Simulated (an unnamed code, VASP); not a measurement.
**KF (KF, rock salt type, a = 5.152 A): VASP beside the unnamed code**

Aim: how closely do two programs agree when they are given the same cell, functional and k mesh? The cell is generated by rule, not measured, and may not be a known phase. The cell is taken from a series of runs on this material, whose earlier steps may have relaxed, scaled, displaced or heated it; both programs get it as it stands.

Main program and level: unnamed code; plane waves, with VASP 6.6.1 beside it; LDA.

The structure was built from a prototype and need not be the compound's stable phase.

### Step 1. The structure

Symmetry: Fm-3m, No. 225, cubic system. Conventional cell: a = 5.152 Å, b = 5.152 Å, c = 5.152 Å, α = 90.00°, β = 90.00°, γ = 90.00°. Nearest to K lie 6 F at 2.58 Å. Nearest to F lie 6 K at 2.58 Å. Farther neighbours and most contacts between anions are not listed.

### Step 2. VASP: single point, LDA

With cell and atoms fixed, the geometry can't cause a difference; cores, projectors, grids and the points listed under the comparison can.

Lines of VASP's logs that name or quote its potential files are left out.

File INCAR:

```
SYSTEM = KF
PREC = Accurate
ENCUT = 520
EDIFF = 1E-06
NELM = 120
ISMEAR = 0
SIGMA = 0.01
LREAL = .FALSE.
ALGO = Normal
GGA = PW92
NBANDS = 22
LORBIT = 11
LWAVE = .FALSE.
LCHARG = .FALSE.
ISIF = 2
LASPH = .TRUE.
GGA_COMPAT = .FALSE.
EFERMI = MIDGAP
```

File POSCAR:

```
KF
1.0
    3.6430141367      0.0000000000      0.0000000000
    0.0000000000      3.6430141367      0.0000000000
    0.0000000000      0.0000000000      5.1520000000
K F
2 2
Direct
    0.0000000000      0.0000000000      0.0000000000
    0.5000000000      0.5000000000      0.5000000000
    0.5000000000      0.5000000000      0.0000000000
    0.0000000000      0.0000000000      0.5000000000
```

File KPOINTS:

```
Automatic mesh
0
Gamma
6 6 6
0 0 0
```

Potentials, in the order of the species: K_sv and F (LDA family, release 64).

Started as:

```
mpirun -np 1 vasp_std
```

Numbers of over 12 decimals in the logs are rounded to 6 here.

The log of the run:

```text
[banner, memory and clock lines left out]
running    1 mpi-ranks, on    1 nodes
 distrk:  each k-point on    1 cores,    1 groups
 distr:  one band on    1 cores,    1 groups

 POSCAR found type information on POSCAR K F
 POSCAR found :  2 types and       4 ions
|                                                                             |
|               ----> ADVICE to this user running VASP <----                  |
|                                                                             |
|     You enforced a specific xc type in the INCAR file but a different       |
|     [... a line on the potential file left out ...]
|     I HOPE YOU KNOW WHAT YOU ARE DOING!                                     |
|                                                                             |

 LDA part: xc-table for (Slater(with rela. corr.)+PW92), standard interpolation
 POSCAR, INCAR and KPOINTS ok, starting setup
 FFT: planning ... GRIDC
 FFT: planning ... GRID_SOFT
 FFT: planning ... GRID
 WAVECAR not read
 entering main loop
       N       E                     dE             d eps       ncg     rms          rms(c)
DAV:   1     0.283587190332E+03    0.28359E+03   -0.16781E+04  1760   0.143E+03
DAV:   2    -0.497272978114E+01   -0.28856E+03   -0.27160E+03  2240   0.417E+02
DAV:   3    -0.196098286238E+02   -0.14637E+02   -0.14557E+02  2458   0.843E+01
DAV:   4    -0.205088495022E+02   -0.89902E+00   -0.89764E+00  2970   0.152E+01
DAV:   5    -0.205149839281E+02   -0.61344E-02   -0.61341E-02  2292   0.127E+00    0.903E+00
DAV:   6    -0.182521406703E+02    0.22628E+01   -0.90242E+00  1980   0.215E+01    0.660E+00
DAV:   7    -0.181918611141E+02    0.60280E-01   -0.50916E-01  2406   0.424E+00    0.442E+00
DAV:   8    -0.181443147101E+02    0.47546E-01   -0.13409E-01  2026   0.319E+00    0.583E-01
DAV:   9    -0.181414544422E+02    0.28603E-02   -0.22198E-02  2240   0.961E-01    0.132E-01
DAV:  10    -0.181418777400E+02   -0.42330E-03   -0.27009E-03  2282   0.365E-01    0.513E-02
DAV:  11    -0.181418576740E+02    0.20066E-04   -0.60929E-04  2234   0.167E-01    0.305E-02
DAV:  12    -0.181418358996E+02    0.21774E-04   -0.11789E-04  2174   0.657E-02    0.521E-03
DAV:  13    -0.181418363352E+02   -0.43564E-06   -0.33373E-06  1940   0.141E-02
   1 F= -.18141836E+02 E0= -.18141836E+02  d E =0.000000E+00
```

Hardware: 1 MPI rank of AMD EPYC 7B13 (Zen 3), shared host.

OUTCAR, selected parts (step 2):

```text
ion  position               nearest neighbor table
   1  0.000  0.000  0.000-   4 2.58   4 2.58   3 2.58   3 2.58   3 2.58   3 2.58   2 3.64   2 3.64
                             2 3.64   2 3.64   2 3.64   2 3.64   2 3.64   2 3.64
   2  0.500  0.500  0.500-   3 2.58   3 2.58   4 2.58   4 2.58   4 2.58   4 2.58   1 3.64   1 3.64
                             1 3.64   1 3.64   1 3.64   1 3.64   1 3.64   1 3.64
   3  0.500  0.500  0.000-   2 2.58   2 2.58   1 2.58   1 2.58   1 2.58   1 2.58
   4  0.000  0.000  0.500-   1 2.58   1 2.58   2 2.58   2 2.58   2 2.58   2 2.58

  LATTYP: Found a simple tetragonal cell.
 ALAT       =     3.6430141367
 C/A-ratio  =     1.4142135624

 Subroutine GETGRP returns: Found 16 space group operations
 (whereof 16 operations were pure point group operations)

The static configuration has the point symmetry D_4h.

 Found     40 irreducible k-points:

   k-points           NKPTS =     40   k-points in BZ     NKDIM =     40   number of bands    NBANDS=     22

   dimension x,y,z NGX =    28 NGY =   28 NGZ =   40
   dimension x,y,z NGXF=    56 NGYF=   56 NGZF=   80

   ENCUT  =  520.0 eV  38.22 Ry    6.18 a.u.   6.77  6.77  9.58*2*pi/ulx,y,z

   NELECT =      32.0000    total number of electrons

 k-points in reciprocal lattice and weights: Automatic mesh
   0.00000000  0.00000000  0.00000000       0.005
   0.16666667  0.00000000  0.00000000       0.019
   0.33333333  0.00000000  0.00000000       0.019
   0.50000000  0.00000000  0.00000000       0.009
   0.16666667  0.16666667  0.00000000       0.019
   0.33333333  0.16666667  0.00000000       0.037
   0.50000000  0.16666667  0.00000000       0.019
   0.33333333  0.33333333  0.00000000       0.019
   0.50000000  0.33333333  0.00000000       0.019
[...]
0.50000000  0.33333333  0.50000000       0.019
   0.50000000  0.50000000  0.50000000       0.005

 average (electrostatic) potential at core
       1 -35.0074       2 -35.0074       3 -77.6588       4 -77.6588

 E-fermi :   0.2904

 k-point     1 :       0.0000    0.0000    0.0000
  band No.  band energies     occupation
    ...
     12      -2.9249      2.00000
     13      -2.9249      2.00000
     14      -2.9040      2.00000
     15      -2.9040      2.00000
     16      -2.9040      2.00000
     17       3.4847      0.00000
     18       5.0483      0.00000
     19       7.8444      0.00000
     20       7.8911      0.00000
     21       7.8911      0.00000
    ...

 k-point     2 :       0.1667    0.0000    0.0000
  band No.  band energies     occupation
    ...
     12      -3.1115      2.00000
     13      -3.0380      2.00000
     14      -3.0289      2.00000
     15      -3.0186      2.00000
     16      -2.9225      2.00000
     17       4.0482      0.00000
     18       5.5019      0.00000
     19       7.4997      0.00000
     20       8.1171      0.00000
     21       8.2707      0.00000
    ...

 k-point     3 :       0.3333    0.0000    0.0000
  band No.  band energies     occupation
    ...
     12      -3.4730      2.00000
     13      -3.2394      2.00000
     14      -3.2366      2.00000
     15      -3.0382      2.00000
     16      -2.9687      2.00000
     17       5.3444      0.00000
     18       6.4539      0.00000
     19       7.0016      0.00000
     20       7.6177      0.00000
     21       8.7679      0.00000
    ...

  Total        0.2040787      0.2040787      0.2041954      0.0000000      0.0000000      0.0000000
  in kB        4.7820122      4.7820122      4.7847480      0.0000000      0.0000000      0.0000000
  external PRESSURE =       4.7829241 kB  Pullay stress =       0.0000000 kB

  energy-cutoff  :      520.00
  volume of cell :       68.38
      direct lattice vectors                 reciprocal lattice vectors
     3.643014137  0.000000000  0.000000000     0.274497974  0.000000000  0.000000000
     0.000000000  3.643014137  0.000000000     0.000000000  0.274497974  0.000000000
     0.000000000  0.000000000  5.152000000     0.000000000  0.000000000  0.194099379

 POSITION                                       TOTAL-FORCE (eV/Angst)
 -----------------------------------------------------------------------------------
      0.00000      0.00000      0.00000        -0.000000     -0.000000      0.000000
      1.82151      1.82151      2.57600         0.000000     -0.000000     -0.000000
      1.82151      1.82151      0.00000         0.000000      0.000000      0.000000
      0.00000      0.00000      2.57600        -0.000000     -0.000000      0.000000
 -----------------------------------------------------------------------------------
    total drift:                                0.000000      0.000000      0.000000

  FREE ENERGIE OF THE ION-ELECTRON SYSTEM (eV)
  ---------------------------------------------------
  free  energy   TOTEN  =       -18.1418363352 eV

  energy  without entropy=      -18.1418363352  energy(sigma->0) =      -18.14183634

 total charge
# of ion       s       p       d       tot
------------------------------------------
    1        1.960   5.580   0.044   7.584
    2        1.960   5.580   0.044   7.584
    3        1.723   4.342   0.000   6.065
    4        1.723   4.342   0.000   6.065
--------------------------------------------------
tot          7.366  19.843   0.088  27.298

[... 3 further parts left out ...]
```

The run ends at a pressure of 0.48 GPa.

### Step 3. The unnamed code: single point, LDA

The unnamed code runs on its default PAW (the set named soft_2) files.

The same cell, functional (in two slightly different forms) and mesh now go to the unnamed code, which takes its cutoff from its data sets.

File input.yaml:

```yaml
crystal:
  lattice:
    - [3.6430141367, 0.0, 0.0]
    - [0.0, 3.6430141367, 0.0]
    - [0.0, 0.0, 5.152]
  atoms:
    - { symbol: K, position: [0.0, 0.0, 0.0] }
    - { symbol: F, position: [0.5, 0.5, 0.0] }
    - { symbol: K, position: [0.5, 0.5, 0.5] }
    - { symbol: F, position: [0.0, 0.0, 0.5] }
kpoints:
  mp_grid: { grid: [6, 6, 6] }
hamiltonian:
  xc: lda
scf:
  occupations: { method: fixed }
  convergence: { dr2_threshold: 1.0e-09 }
output:
  transmission:
    leads: [[0, 0]]
    kpoints: [[0, 0], [0.5, 0], [0.5, 0.5], [0.25, 0]]
    e_range: [-1.96, 8.96]
    de: 0.28
```

Started as:

```
dft run input.yaml --threads 2 --pin off --max-ram 4096MiB --backend cpu --events-out ev --progress --plain --runs-dir out
```

The log of the run:

```text
Engine: dft, x86_64-unknown-linux-gnu
Pseudopotentials: kind: paw
Pseudopotential: K, paw, valence charge 9, recommended cutoff 420 eV (normal), K.paw
Pseudopotential: F, paw, valence charge 7, recommended cutoff 420 eV (normal), F.paw
Functional definition: SPW92
  exchange = slater_x
  correlation = pw_c
Crystal: 4 atoms, lattice volume = 68.375 Å³
Basis set: ecut = 420 eV, 1337 PW (Γ)
Bands: 20, of which v1, the nominal top of the filled ones, is band 16 counted from 1 (15 counted from 0)
Symmetry: 32 space group operations
Space group: Fm-3m (ITA 225), of the structure as read, at distance tolerance 4.1e-5 Å
k-points: 40 of 216
Non-local potential: K, projectors of the file, l = 0: 3, l = 1: 2, l = 2: 2
Non-local potential: F, projectors of the file, l = 0: 2, l = 1: 2, l = 2: 1
PAW form: soft (Blöchl's): semilocal exchange-correlation on the pseudo side does not see the compensation charge
PAW frozen core: K, regenerated for the run's functional, and the local potential with it (the file was generated under x = pbe(κ = 0.804, μ = 0.219515), c = pbe(β = 0.066725))
PAW frozen core: F, regenerated for the run's functional, and the local potential with it (the file was generated under x = pbe(κ = 0.804, μ = 0.219515), c = pbe(β = 0.066725))
PAW one-centre angular grid: K, 110 points (default); XC on 64 Gauss nodes
PAW one-centre angular grid: F, 110 points (default); XC on 64 Gauss nodes
Initial density: superposition of atomic densities (neutral atoms: chi_scale 0, normalization atom), corrected by the library's trained network
Initial wavefunctions: pseudopotential atomic-orbital guess
Functional: x = slater, c = lda
SCF iter   1: F=—  HF=-4585.601282 eV  |F-HF|=—  |Δ(HF+E_count)|=         —  Δρ=1.71e-2  dr2=1.49e-1  ethr=1.77e-3  ⟨swp⟩=4.4  Hψ=3431  notcnv=0  defer=65
preconditioner: auto → none  [insulator: Δε(μ)=6.107 eV  Ē_g=18.340 eV  n_scr=14 (ndim 8)  ℏωp=25.4 eV  f_vac=0.092  ε∞_Penn≈2.9]
SCF iter   2: F=—  HF=-4585.572888 eV  |F-HF|=—  |Δ(HF+E_count)|=   2.84e-2  Δρ=1.17e-2  dr2=5.06e-2  ethr=4.65e-4  ⟨swp⟩=2.0  Hψ=1760  notcnv=0  defer=71
SCF iter   3: F=—  HF=-4585.558062 eV  |F-HF|=—  |Δ(HF+E_count)|=   1.48e-2  Δρ=2.33e-3  dr2=1.62e-3  ethr=1.58e-4  ⟨swp⟩=2.0  Hψ=1413  notcnv=0  defer=72
SCF iter   4: F=—  HF=-4585.557468 eV  |F-HF|=—  |Δ(HF+E_count)|=   5.95e-4  Δρ=3.63e-4  dr2=3.13e-5  ethr=5.08e-6  ⟨swp⟩=3.0  Hψ=1453  notcnv=0  defer=78
SCF iter   5: F=—  HF=-4585.557457 eV  |F-HF|=—  |Δ(HF+E_count)|=   1.07e-5  Δρ=1.65e-5  dr2=6.98e-8  ethr=9.80e-8  ⟨swp⟩=1.1  Hψ=866  notcnv=0  defer=2
SCF iter   6: F=—  HF=-4585.557455 eV  |F-HF|=—  |Δ(HF+E_count)|=   1.94e-6  Δρ=3.84e-6  dr2=2.65e-9  ethr=2.18e-10  ⟨swp⟩=2.1  Hψ=1324  notcnv=0
SCF iter   7: F=-4585.557455 eV  HF=-4585.557455 eV  |F-HF|=2.82e-11  |Δ(HF+E_count)|=  9.46e-11  Δρ=2.79e-7  dr2=3.98e-11  ethr=3.13e-12  ⟨swp⟩=3.1  Hψ=2383  notcnv=0
SCF 1 converged in 7 iterations: F = -4585.557455 eV  dr2 = 3.98e-11
  greatest PAW one-centre occupation: 0.985 electrons in one spin orbital (limit 2), on the K atom at site 2 (counted from 0), in its partial waves of l = 0
transmission: 8 of 32 steps passed
transmission: 16 of 32 steps passed
transmission: 24 of 32 steps passed
transmission: 32 of 32 steps passed
SCF converged after 7 iterations
Free energy (F): -4585.557455 eV
Harris-Foulkes:  -4585.557455 eV  (|F-HF|=2.82e-11)
Internal energy: -4585.557455 eV  (E = F + TS)
E sigma→0 (E₀):  -4585.557455 eV
Fermi energy:    1.824698 eV
--- Per-component energies (eV) ---
  E_band       = -228.238315
  E_kinetic    = 922.019817
  E_local      = -2106.980595  (includes V_loc(G=0)·N_el)
  E_nonlocal   = 182.343558
  E_hartree    = 750.956012
  E_xc         = -424.708875
  E_vxc        = -532.621476  (∫ρ·V_xc dr)
  E_paw        = -1860.279687  (= ΣΔE_a)
  E_vpaw       = -194.915750  (= ΣTr[D̂ρ^β])
  E_aug_tail   = 0.003987  (compensation charges beyond the density's cutoff)
  E_ewald      = -2049.653176
  E_core_change = 0.741503  (= ΣΔE_core)
  E_smearing   = -0.000000  (= −TS)
  E_closure    = 0.000000  (closes the sum)
  Σ components = -4585.557455   (vs F -4585.557455, Δ=0.00e0)
--- Band table (eV; the first three rows and the last of 40) ---
  k-point 0: bands = [... 12 lower, 1.8042, 1.8247, 1.8247, 1.8247, 8.2266, 9.8018, 12.5899, 12.6358]
  k-point 1: bands = [... 12 lower, 1.7993, 1.7993, 1.8154, 1.8154, 8.5135, 9.9278, 12.1390, 12.3156]
  k-point 2: bands = [... 12 lower, 1.7894, 1.7894, 1.7979, 1.7979, 9.2335, 10.2982, 11.1947, 11.6147]
  k-point 39: bands = [... 12 lower, 1.7101, 1.7101, 1.7101, 1.7101, 11.6388, 11.6388, 11.6388, 11.6388]
--- Transmission ---
  basis      : 121 plane waves across, 8 finite elements along
  points     : 4, as listed
  energies   : 40 from -1.960000 to 8.960000 eV about the Fermi level, 0.280000 eV apart; the leads are filled to 3.200965 eV, and channels, transmission and decay are at 3.080000 eV
  crystal 0  : K2F2, at the sites [0, 0], period 5.1520 Å: whole cells are its period
    offset         : up to 0.0000 Å between an atom of the period and one for which it stands
    channels       : 0.000000e0 a spin
    conductance    : none, the energies end too early or step too widely for 300 K: set another output.transmission.e_range or a lower de, or, where they end at an eighth of basis.ecutwfc, a higher one
    slowest decay  : 0.4584 /Å at (0.0000, 0.0000)
```

It took 14 s on 2 threads of AMD EPYC 9R45 (Zen 5), overloaded host; peak memory 0.41 GiB.

Reading the cycles: dr2 is the Hartree energy of the density residual (eV), the measure of convergence; HF is the Harris–Foulkes estimate of the energy, which meets the free energy F at convergence.

### Step 4. Side by side

Known differences besides the potentials themselves: fixed occupations in the unnamed code, narrow Gaussian smearing in VASP; the cutoff is 420 eV in the unnamed code and 520 eV in VASP; VASP's log shows a relativistic correction to its local exchange, the unnamed code's none. Total energies have different zeros and are not compared.

The two programs side by side:

```tsv
quantity	unnamed code	VASP	difference
gap on the k mesh (eV)	6.402	6.389	+0.013
```

A gap on the mesh is an upper bound, since the band edges may lie between its points.

### Step 5. Results

| Quantity | Value |
| --- | --- |
| difference in gap on the k mesh (single point, LDA) | 0.013 eV |

In words: The difference in gap on the k mesh is 0.013 eV (single point, LDA), within the 0.08 eV picked in this series as the mark of a large difference. Such differences can come from data sets, numerical settings and the points named under the comparisons, not from the functional's error against experiment.

[Lines on the potential files, build, host, timing and source positions are cut from VASP's logs without a mark.]

[Logs are printed without paths, hosts, clocks, repeated set-up lines and the standing remarks that a program may print on its own settings, such as how far it seeks lower states.]

[Hosts, paths, dates, database ids (printed as entryN), source tags and the programs' standing remarks are cut or masked in the printed files.]

[VASP runs that did not converge can be left out without a line of their own.]
